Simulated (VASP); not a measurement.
Runs of VASP 6.6.1 on CoS. It takes space group Pm-3m (No. 221, cubic). The conventional cell has a = 3.110 Å, b = 3.110 Å, c = 3.110 Å, α = 90.00°, β = 90.00°, γ = 90.00°. Co (site symmetry m-3m) is surrounded by 8 S at 2.69 Å. S (site symmetry m-3m) has 8 Co at 2.69 Å as nearest neighbours. Measurements of this composition are mostly on another form, of space group No. 194.

```tsv
level	potentials or basis	spin	U	further INCAR settings	gap on the mesh (eV)	pressure (GPa)	moment (μB)
PBEsol+U	VASP PAW PBE potentials, release 64 (Co, S)	collinear, random start	Co d U = 7 eV	ALGO = Normal; EDIFF = 1e-06	none	-1.1	3.00
PBEsol+U	VASP PAW PBE potentials, release 64 (Co, S)	collinear, zero start	Co d U = 7 eV	ALGO = Normal; EDIFF = 1e-06	none	-27.7	0.00
PBEsol+U	VASP PAW PBE potentials, release 64 (Co, S)	collinear, ferromagnetic start	Co d U = 4 eV	ALGO = Fast; EDIFF = 1e-07	none	-5.5	2.82
LDA+U	VASP PAW LDA potentials, release 64 (Co, S)	collinear, random start	Co d U = 5 eV	ALGO = Normal; EDIFF = 1e-06	none	(a)	2.36
PBEsol+U	VASP PAW PBE potentials, release 64 (Co, S)	collinear, zero start	Co d U = 4 eV	ALGO = Normal; EDIFF = 1e-06	none	-27.7	0.00
```

Alike in all rows: task single point; cell as given; k mesh 6 × 6 × 6; cutoff (eV) 520; smearing gaussian 0.05 eV.

**Question.** Estimate the missing entries.

**Answer.** (a) -21.8.

Caveats: the PAW data sets were made with another functional, which shifts forces and pressure a little (some runs); a cell with one magnetic atom can't hold antiferromagnetic order, which such compounds often take (some runs).

A k mesh can miss the band edges.

A gap of «none» marks a metal or a gap under the smearing width.

Not every run made on this cell is shown here.

Wall time of the runs with 2 atoms in the input: PBEsol+U single point (3 runs), 8 to 11 s each on one MPI rank of AMD EPYC 9R45 (Zen 5); LDA+U single point, 12 s on one MPI rank of Intel Xeon 6975P-C (Granite Rapids). Launch command: `mpirun -np 1 vasp_std > vasp.out`. This isn't a like-for-like benchmark. The hosts were shared with other jobs, which can slow a run.
